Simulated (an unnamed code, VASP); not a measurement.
## HfSi2N4 in two plane-wave programs

One calculation is typed for both programs; each brings its own data sets. How far apart do they land? The cell is taken from a series of runs on this material, whose earlier steps may have relaxed, scaled, displaced or heated it; both programs get it as it stands.

Calculated with the unnamed code; plane waves, with VASP 6.6.1 beside it; PBE, r2SCAN and PBE, spin-orbit coupling.

### Step 1. Set-up

The cell holds 7 atoms: 1 Hf, 4 N and 2 Si. Cell: a = 3.045 Å, b = 3.045 Å, c = 37.000 Å, α = 90.0°, β = 90.0°, γ = 120.0°. Vacuum lies along c.

### Step 2. The unnamed code: single point, PBE

The unnamed code runs on its PAW soft_1 files.

With cell and atoms fixed, the geometry can't cause a difference; cores, projectors, grids and the points listed under the comparison can.

File input.yaml:

```yaml
crystal:
  lattice:
    - [3.0453984534, 0.0, 0.0]
    - [-1.5226992267, 2.6373924253, 0.0]
    - [0.0, 0.0, 37.0]
  atoms:
    - { symbol: Hf, position: [0.0, 0.0, 0.5] }
    - { symbol: "N", position: [0.3333333333, 0.6666666667, 0.5331165169] }
    - { symbol: "N", position: [0.6666666667, 0.3333333333, 0.4668834831] }
    - { symbol: Si, position: [0.3333333333, 0.6666666667, 0.5804491787] }
    - { symbol: Si, position: [0.6666666667, 0.3333333333, 0.4195508213] }
    - { symbol: "N", position: [0.6666666667, 0.3333333333, 0.5933548692] }
    - { symbol: "N", position: [0.3333333333, 0.6666666667, 0.4066451308] }
  periodic: [true, true, false]
kpoints:
  mp_grid: { grid: [9, 9, 1] }
  band_path:
    path:
      - [0, 0, 0]
      - [0.5, 0, 0]
      - [0.3333333333333, 0.3333333333333, 0]
      - [0, 0, 0]
    npoints: 10
hamiltonian:
  xc: pbe
  pseudopotentials: { kind: paw, paw: { folder: soft_1 } }
scf:
  occupations: { method: fermi_dirac, width: 0.02 }
  n_extra_bands: 6
output:
  eigenvalues: true
  write_density: true
  write_potential: true
  elf: true
  volumetric_format: npy
```

On the command line:

```console
$ dft run input.yaml --threads 4 --pin off --max-ram 17510MiB --backend cpu --events-out ev --progress --plain --runs-dir out
```

Numbers of over 12 decimals in the logs are rounded to 6 here.

Output:

```text
scf.n_extra_bands = 6 over 27 filled bands (N_el = 54.0): the run solves 33 bands
Engine: dft, aarch64-unknown-linux-gnu
Pseudopotentials: kind: paw
Pseudopotential: Hf, paw, valence charge 26, recommended cutoff 420 eV (normal), soft_1/Hf.paw
Pseudopotential: N, paw, valence charge 5, recommended cutoff 420 eV (normal), soft_1/N.paw
Pseudopotential: Si, paw, valence charge 4, recommended cutoff 420 eV (normal), soft_1/Si.paw
Functional definition: PBE
  parameter kappa = 0.804
  parameter beta = 0.066725
  exchange = pbe_x(kappa = kappa, mu = beta*pi^2/3)
  correlation = pbe_c(beta = beta)
Crystal: 7 atoms, lattice volume = 297.181 Å³
Basis set: ecut = 420 eV, 5775 PW (Γ)
Bands: 33, of which v1, the nominal top of the filled ones, is band 27 counted from 1 (26 counted from 0)
Symmetry: 12 space group operations
Space group: P-3m1 (ITA 164), of the structure as read, at distance tolerance 6.7e-5 Å
k-points: 12 of 81
Non-local potential: Hf, projectors of the file, l = 0: 3, l = 1: 2, l = 2: 2, l = 3: 3
Non-local potential: N, projectors of the file, l = 0: 2, l = 1: 2, l = 2: 1
Non-local potential: Si, projectors of the file, l = 0: 2, l = 1: 2, l = 2: 1
PAW form: soft (Blöchl's): semilocal exchange-correlation on the pseudo side does not see the compensation charge
PAW one-centre angular grid: Hf, 590 points (default); XC on 64 Gauss nodes
PAW one-centre angular grid: N, 110 points (default); XC on 64 Gauss nodes
PAW one-centre angular grid: Si, 110 points (default); XC on 64 Gauss nodes
Initial density: superposition of atomic densities (neutral atoms: chi_scale 0, normalization atom)
Initial wavefunctions: pseudopotential atomic-orbital guess
Functional: x = pbe(κ = 0.804, μ = 0.219515), c = pbe(β = 0.066725)
SCF iter   1: F=—  HF=-18545.575971 eV  |F-HF|=—  |Δ(HF+E_count)|=         —  Δρ=9.20e-2  dr2=2.88e1  ethr=3.10e-3  ⟨swp⟩=14.7  Hψ=3278  notcnv=0
preconditioner: auto → Resta (q_TF=auto, 2.053 Å⁻¹)  ε∞=2.0  [insulator: Δε(μ)=3.256 eV  Ē_g=15.804 eV  σ=0.020 eV  W_gap=1.00  n_scr=24 (ndim 8)  ℏωp=15.5 eV  f_vac=0.716  D(μ)=0.00/eV (n_scr^D=0)  ε∞_Penn≈2.0  vacuum switching on, ρ_ref=1.8e-2 e/Å³]
SCF iter   2: F=—  HF=-18537.870413 eV  |F-HF|=—  |Δ(HF+E_count)|=    7.71e0  Δρ=3.80e-2  dr2=3.50e0  ethr=3.10e-3  ⟨swp⟩=5.9  Hψ=1572  notcnv=0  defer=14
SCF iter   3: F=—  HF=-18537.248677 eV  |F-HF|=—  |Δ(HF+E_count)|=   6.22e-1  Δρ=1.49e-2  dr2=5.00e-1  ethr=3.10e-3  ⟨swp⟩=4.3  Hψ=966  notcnv=0  defer=18
SCF iter   4: F=—  HF=-18537.193875 eV  |F-HF|=—  |Δ(HF+E_count)|=   5.48e-2  Δρ=6.90e-3  dr2=1.04e-1  ethr=9.27e-4  ⟨swp⟩=4.8  Hψ=1049  notcnv=0  defer=17
SCF iter   5: F=—  HF=-18537.188227 eV  |F-HF|=—  |Δ(HF+E_count)|=   5.65e-3  Δρ=1.33e-3  dr2=6.08e-3  ethr=1.92e-4  ⟨swp⟩=4.3  Hψ=946  notcnv=0  defer=17
SCF iter   6: F=—  HF=-18537.187213 eV  |F-HF|=—  |Δ(HF+E_count)|=   1.01e-3  Δρ=4.89e-4  dr2=5.44e-4  ethr=1.13e-5  ⟨swp⟩=3.9  Hψ=1153  notcnv=0  defer=17
SCF iter   7: F=—  HF=-18537.187365 eV  |F-HF|=—  |Δ(HF+E_count)|=   1.53e-4  Δρ=1.33e-4  dr2=1.92e-4  ethr=1.01e-6  ⟨swp⟩=3.5  Hψ=955  notcnv=0  defer=17
SCF iter   8: F=—  HF=-18537.187341 eV  |F-HF|=—  |Δ(HF+E_count)|=   2.41e-5  Δρ=7.95e-5  dr2=3.15e-5  ethr=3.55e-7  ⟨swp⟩=2.4  Hψ=745  notcnv=0  defer=17
SCF iter   9: F=—  HF=-18537.187281 eV  |F-HF|=—  |Δ(HF+E_count)|=   6.04e-5  Δρ=1.94e-5  dr2=9.68e-7  ethr=5.83e-8  ⟨swp⟩=3.8  Hψ=1033  notcnv=0  defer=17
SCF iter  10: F=-18537.187282 eV  HF=-18537.187282 eV  |F-HF|=3.08e-8  |Δ(HF+E_count)|=   7.15e-7  Δρ=3.92e-6  dr2=4.97e-8  ethr=1.85e-10  ⟨swp⟩=20.7  Hψ=3249  notcnv=0
SCF 1 converged in 10 iterations: F = -18537.187282 eV  dr2 = 4.97e-8
  greatest PAW one-centre occupation: 0.999 electrons in one spin orbital (limit 2), on the Hf atom at site 0 (counted from 0), in its partial waves of l = 0
NSCF: frozen V_eff on 31 k-points
WARN: The output density's exchange-correlation potential varies sharply where the density is thin. Do not read a vacuum level from v_tot or v_xc, or from such a field of the output density. On a cell that repeats whose density bears no net charge and no dipole along the vacuum's axis use v_es (v_loc + v_h of the components); under efield.dipole_correction with no amplitude use v_es + v_field, which holds any externa [...]
SCF converged after 10 iterations
Free energy (F): -18537.187282 eV
Harris-Foulkes:  -18537.187282 eV  (|F-HF|=3.08e-8)
Internal energy: -18537.187282 eV  (E = F + TS)
E sigma→0 (E₀):  -18537.187282 eV
Fermi energy:    -5.700114 eV
--- Per-component energies (eV) ---
  E_band       = -989.745390
  E_kinetic    = 1018.408567
  E_local      = -237440.011290  (includes V_loc(G=0)·N_el)
  E_nonlocal   = 243.543728
  E_hartree    = 117999.102713
  E_xc         = -620.783372
  E_vxc        = -656.594320  (∫ρ·V_xc dr)
  E_paw        = -9237.577591  (= ΣΔE_a)
  E_vpaw       = -153.272199  (= ΣTr[D̂ρ^β])
  E_aug_tail   = 0.003536  (compensation charges beyond the density's cutoff)
  E_ewald      = 109500.126430
  E_smearing   = -0.000000  (= −TS)
  E_closure    = 0.000000  (closes the sum)
  Σ components = -18537.187282   (vs F -18537.187282, Δ=0.00e0)
--- Band table (eV; the first three rows and the last of 12) ---
  k-point 0: bands = [... 23 lower, -8.6145, -7.5849, -6.2706, -6.2706, -3.4072, -2.4743, -2.3234, -2.3234, ... 2 higher]
  k-point 1: bands = [... 23 lower, -8.5049, -7.4110, -6.9732, -6.5005, -3.1344, -2.6021, -1.9524, -1.8803, ... 2 higher]
  k-point 2: bands = [... 23 lower, -8.2883, -7.7671, -7.4445, -6.8642, -3.8800, -1.7756, -1.5827, -1.1974, ... 2 higher]
  k-point 11: bands = [... 23 lower, -9.5910, -7.7807, -7.2975, -7.2975, -1.5282, -1.5282, -1.5196, 0.2945, ... 2 higher]
```

Elapsed: 4.8 s, on 4 threads of Arm Neoverse V2, shared host; peak memory 0.78 GiB.

The column dr2 measures how far the density is from self-consistency, as an energy; F and HF (Harris–Foulkes) agree once it is small.

### Step 3. VASP: single point, PBE

The same cell, functional, mesh and smearing now go to VASP, with its own data sets.

Lines of VASP's logs that name or quote its potential files are left out.

File INCAR:

```
SYSTEM = HfSi2N4
PREC = Accurate
ENCUT = 520
EDIFF = 1E-06
NELM = 120
ISMEAR = -1
SIGMA = 0.02
LREAL = .FALSE.
ALGO = Normal
GGA = PE
NBANDS = 26
LASPH = .TRUE.
LORBIT = 11
LWAVE = .FALSE.
LCHARG = .FALSE.
ISIF = 2
LDIPOL = .TRUE.
IDIPOL = 3
DIPOL = 0.5 0.5 0.5
LVHAR = .TRUE.
GGA_COMPAT = .FALSE.
EFERMI = MIDGAP
NELMDL = -8
KPAR = 2
```

File POSCAR:

```
HfSi2N4
1.0
    3.0453984534      0.0000000000      0.0000000000
   -1.5226992267      2.6373924253      0.0000000000
    0.0000000000      0.0000000000     37.0000000000
Hf N Si
1 4 2
Direct
    0.0000000000      0.0000000000      0.5000000000
    0.3333333333      0.6666666667      0.5331165169
    0.6666666667      0.3333333333      0.4668834831
    0.6666666667      0.3333333333      0.5933548692
    0.3333333333      0.6666666667      0.4066451308
    0.3333333333      0.6666666667      0.5804491787
    0.6666666667      0.3333333333      0.4195508213
```

File KPOINTS:

```
Automatic mesh
0
Gamma
9 9 1
0 0 0
```

PAW data sets: Hf_pv, N and Si (PBE family, release 64).

On the command line:

```console
$ mpirun -np 2 vasp_std
```

Output:

```text
[banner, memory and clock lines left out]
running    2 mpi-ranks, on    1 nodes
 distrk:  each k-point on    1 cores,    2 groups
 distr:  one band on    1 cores,    1 groups

 POSCAR found type information on POSCAR HfN Si
 POSCAR found :  3 types and       7 ions
 LDA part: xc-table for (Slater+PW92), standard interpolation
 POSCAR, INCAR and KPOINTS ok, starting setup
 FFT: planning ... GRIDC
 FFT: planning ... GRID_SOFT
 FFT: planning ... GRID
 WAVECAR not read
 entering main loop
       N       E                     dE             d eps       ncg     rms          rms(c)
DAV:   1     0.281699638971E+03    0.28170E+03   -0.17195E+04   744   0.115E+03
DAV:   2    -0.309831489932E+02   -0.31268E+03   -0.30486E+03   918   0.263E+02
DAV:   3    -0.704933103749E+02   -0.39510E+02   -0.39301E+02   772   0.968E+01
DAV:   4    -0.715186903939E+02   -0.10254E+01   -0.10226E+01   832   0.188E+01
DAV:   5    -0.715463302637E+02   -0.27640E-01   -0.27609E-01   832   0.277E+00
DAV:   6    -0.715474522683E+02   -0.11220E-02   -0.11212E-02   832   0.598E-01
DAV:   7    -0.715475047684E+02   -0.52500E-04   -0.52487E-04   848   0.118E-01
DAV:   8    -0.715475071915E+02   -0.24231E-05   -0.24229E-05   824   0.267E-02    0.688E+01
DAV:   9    -0.619523915330E+02    0.95951E+01   -0.46493E+01   768   0.340E+01    0.568E+01
DAV:  10    -0.618329052769E+02    0.11949E+00   -0.26268E+00   788   0.990E+00    0.152E+01
DAV:  11    -0.618101322789E+02    0.22773E-01   -0.31806E-01   824   0.351E+00    0.204E+00
DAV:  12    -0.618045231906E+02    0.56091E-02   -0.45648E-02   844   0.162E+00    0.110E+00
DAV:  13    -0.618041127668E+02    0.41042E-03   -0.11802E-02   828   0.623E-01    0.278E-01
DAV:  14    -0.618036807185E+02    0.43205E-03   -0.38008E-03   832   0.437E-01    0.165E-01
[...]
DAV:  19    -0.618042738758E+02   -0.30591E-03   -0.69681E-05   738   0.340E-02    0.234E-02
DAV:  20    -0.618043142934E+02   -0.40418E-04   -0.77199E-06   802   0.126E-02    0.625E-03
DAV:  21    -0.618043746165E+02   -0.60323E-04   -0.25323E-06   620   0.818E-03    0.288E-03
DAV:  22    -0.618044285096E+02   -0.53893E-04   -0.21037E-06   634   0.715E-03    0.437E-03
DAV:  23    -0.618044457778E+02   -0.17268E-04   -0.59158E-07   598   0.400E-03    0.396E-03
DAV:  24    -0.618044619498E+02   -0.16172E-04   -0.10853E-06   552   0.493E-03    0.188E-03
DAV:  25    -0.618044659070E+02   -0.39572E-05   -0.14066E-07   564   0.278E-03    0.705E-04
DAV:  26    -0.618044664613E+02   -0.55429E-06   -0.18017E-08   476   0.786E-04
   1 F= -.61804466E+02 E0= -.61804466E+02  d E =-.573001E-14
```

Parts of OUTCAR (step 3):

```text
ion  position               nearest neighbor table
   1  0.000  0.000  0.500-   2 2.14   3 2.14   3 2.14   2 2.14   3 2.14   2 2.14   6 3.46   7 3.46
                             7 3.46   6 3.46   6 3.46   7 3.46
   2  0.333  0.667  0.533-   6 1.75   1 2.14   1 2.14   1 2.14
   3  0.667  0.333  0.467-   7 1.75   1 2.14   1 2.14   1 2.14
   4  0.667  0.333  0.593-   6 1.82   6 1.82   6 1.82
   5  0.333  0.667  0.407-   7 1.82   7 1.82   7 1.82
   6  0.333  0.667  0.580-   2 1.75   4 1.82   4 1.82   4 1.82   1 3.46   1 3.46   1 3.46
   7  0.667  0.333  0.420-   3 1.75   5 1.82   5 1.82   5 1.82   1 3.46   1 3.46   1 3.46

  LATTYP: Found a hexagonal cell.
 ALAT       =     3.0453984534
 C/A-ratio  =    12.1494775039

 Subroutine GETGRP returns: Found 12 space group operations
 (whereof 12 operations were pure point group operations)

The static configuration has the point symmetry D_3d.

 Found     12 irreducible k-points:

   k-points           NKPTS =     12   k-points in BZ     NKDIM =     12   number of bands    NBANDS=     26

   dimension x,y,z NGX =    24 NGY =   24 NGZ =  280
   dimension x,y,z NGXF=    48 NGYF=   48 NGZF=  560

   ENCUT  =  520.0 eV  38.22 Ry    6.18 a.u.   5.66  5.66 68.80*2*pi/ulx,y,z

   NELECT =      38.0000    total number of electrons

 k-points in reciprocal lattice and weights: Automatic mesh
   0.00000000  0.00000000  0.00000000       0.012
   0.11111111  0.00000000  0.00000000       0.074
   0.22222222  0.00000000  0.00000000       0.074
   0.33333333 -0.00000000  0.00000000       0.074
   0.44444444  0.00000000  0.00000000       0.074
   0.11111111  0.11111111  0.00000000       0.074
   0.22222222  0.11111111  0.00000000       0.148
   0.33333333  0.11111111  0.00000000       0.148
   0.44444444  0.11111111  0.00000000       0.074
   0.22222222  0.22222222  0.00000000       0.074
   0.33333333  0.22222222  0.00000000       0.148
   0.33333333  0.33333333  0.00000000       0.025

 dipolmoment           0.000000      0.000000      0.000000 electrons x Angstroem

 average (electrostatic) potential at core
       1 -44.0095       2 -70.1468       3 -70.1468       4 -70.9183       5 -70.9183
       6 -92.5915       7 -92.5915

 E-fermi :  -2.5129

 k-point     1 :       0.0000    0.0000    0.0000
  band No.  band energies     occupation
    ...
     15      -5.6301      2.00000
     16      -5.4119      2.00000
     17      -4.4203      2.00000
     18      -3.1272      2.00000
     19      -3.1272      2.00000
     20      -0.1942      0.00000
     21       0.7308      0.00000
     22       0.8942      0.00000
     23       0.8942      0.00000
     24       1.1666      0.00000
    ...

 k-point     2 :       0.1111    0.0000    0.0000
  band No.  band energies     occupation
    ...
     15      -5.5553      2.00000
     16      -5.3075      2.00000
     17      -4.2409      2.00000
     18      -3.8176      2.00000
     19      -3.3480      2.00000
     20       0.0769      0.00000
     21       0.6036      0.00000
     22       1.2604      0.00000
     23       1.3297      0.00000
     24       1.6162      0.00000
    ...

 k-point     3 :       0.2222    0.0000    0.0000
  band No.  band energies     occupation
    ...
     15      -5.3912      2.00000
     16      -5.0833      2.00000
     17      -4.5729      2.00000
     18      -4.2630      2.00000
     19      -3.6978      2.00000
     20      -0.6740      0.00000
     21       1.4260      0.00000
     22       1.6167      0.00000
     23       2.0011      0.00000
     24       2.1216      0.00000
    ...

  Total       -0.3999632     -0.3999632     -0.4116105      0.0000000      0.0000000      0.0000000
  in kB       -2.1563041     -2.1563041     -2.2190976      0.0000000      0.0000000      0.0000000
  external PRESSURE =      -2.1772353 kB  Pullay stress =       0.0000000 kB

  energy-cutoff  :      520.00
  volume of cell :      297.18
      direct lattice vectors                 reciprocal lattice vectors
     3.045398453  0.000000000  0.000000000     0.328364257  0.189581192  0.000000000
    -1.522699227  2.637392425  0.000000000     0.000000000  0.379162384  0.000000000
     0.000000000  0.000000000 37.000000000     0.000000000  0.000000000  0.027027027

 POSITION                                       TOTAL-FORCE (eV/Angst)
 -----------------------------------------------------------------------------------
      0.00000      0.00000     18.50000        -0.000000      0.000000      0.000000
     -0.00000      1.75826     19.72531        -0.000000     -0.000000     -0.143311
      1.52270      0.87913     17.27469        -0.000000      0.000000      0.143311
      1.52270      0.87913     21.95413        -0.000000      0.000000      0.001079
     -0.00000      1.75826     15.04587         0.000000     -0.000000     -0.001079
     -0.00000      1.75826     21.47662         0.000000     -0.000000     -0.001072
      1.52270      0.87913     15.52338        -0.000000      0.000000      0.001072
 -----------------------------------------------------------------------------------
    total drift:                               -0.000000      0.000000      0.000000

  FREE ENERGIE OF THE ION-ELECTRON SYSTEM (eV)
  ---------------------------------------------------
  free  energy   TOTEN  =       -61.8044664613 eV

  energy  without entropy=      -61.8044664613  energy(sigma->0) =      -61.80446646

 vacuum level on the upper side and lower side of the slab         3.205         3.205

 total charge
# of ion       s       p       d       tot
------------------------------------------
    1        0.364   6.831   1.713   8.907
    2        1.246   2.617   0.000   3.863
    3        1.246   2.617   0.000   3.863
    4        1.213   2.590   0.000   3.803
    5        1.213   2.590   0.000   3.803
    6        0.661   0.880   0.000   1.540
    7        0.661   0.880   0.000   1.540
--------------------------------------------------
tot          6.603  19.004   1.713  27.319

[... 3 further parts left out ...]
```

Harder data sets than Hf_pv exist (the GW ones), and pressures, volumes and forces can shift noticeably with them.

### Step 4. Comparison

Known differences besides the potentials themselves: the unnamed code cuts the interaction across the vacuum, VASP repeats the sheet with a dipole correction (LDIPOL); the data sets hold 54 valence electrons in the unnamed code (on its PAW soft_1 files) and 38 in VASP; the cutoff is 420 eV in the unnamed code and 520 eV in VASP. Total energies have different zeros and are not compared.

Compared:

| quantity | unnamed code | VASP | difference |
| --- | --- | --- | --- |
| gap on the k mesh (eV) | 1.163 | 1.229 | -0.066 |

A gap on the mesh is an upper bound, since the band edges may lie between its points; neither run holds spin-orbit coupling, which can move the band edges of a compound of Hf. Where the cell holds vacuum, a pressure given here is an average over it and none of the material.

(Part 1 of 2 ends here.)

[Lines on the potential files, build, host, timing and source positions are cut from VASP's logs without a mark.]

[Logs are printed without paths, hosts, clocks, repeated set-up lines and the standing remarks that a program may print on its own settings, such as how far it seeks lower states.]

[Hosts, paths, dates, database ids (printed as entryN), source tags and the programs' standing remarks are cut or masked in the printed files.]

[VASP runs that did not converge can be left out without a line of their own.]
